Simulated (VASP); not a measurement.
Input:

```
ZnF2
1.0
    4.72006     0.00000     0.00000
    0.00000     4.72006     0.00000
    0.00000     0.00000     3.14009
Zn F
2 4
Direct
  0.00000   0.00000   0.00000
  0.50000   0.50000   0.50000
  0.30359   0.30359   0.00000
  0.80359   0.19641   0.50000
  0.19641   0.80359   0.50000
  0.69641   0.69641   0.00000
```

The numbers are results of PBEsol GGA, VASP's PBE PAW potentials (set 64) (plane waves; VASP 6.6.1), not measurements. Run with 520 eV cut-off, 5×5×7 Γ-centred mesh, Gaussian smearing of 0.010 eV, potentials Zn F.

**Question.** Give the electronic dielectric tensor ε∞ (DFPT, local fields included).

**Answer.** 
```
2.54  0.00  0.00
0.00  2.54  0.00
0.00  0.00  2.64
```

**Question.** Give the Born effective charges.

**Answer.** 
```json
[
 {"atom": "Zn1", "Z*xx": "2.23", "Z*yy": "2.23", "Z*zz": "2.41", "mean": "2.29"},
 {"atom": "Zn2", "Z*xx": "2.23", "Z*yy": "2.23", "Z*zz": "2.41", "mean": "2.29"},
 {"atom": "F3", "Z*xx": "-1.11", "Z*yy": "-1.11", "Z*zz": "-1.20", "mean": "-1.14"},
 {"atom": "F4", "Z*xx": "-1.11", "Z*yy": "-1.11", "Z*zz": "-1.20", "mean": "-1.14"},
 {"atom": "F5", "Z*xx": "-1.11", "Z*yy": "-1.11", "Z*zz": "-1.20", "mean": "-1.14"},
 {"atom": "F6", "Z*xx": "-1.11", "Z*yy": "-1.11", "Z*zz": "-1.20", "mean": "-1.14"}
]
```

The compound is ZnF2 in the rutile structure. It was relaxed first.
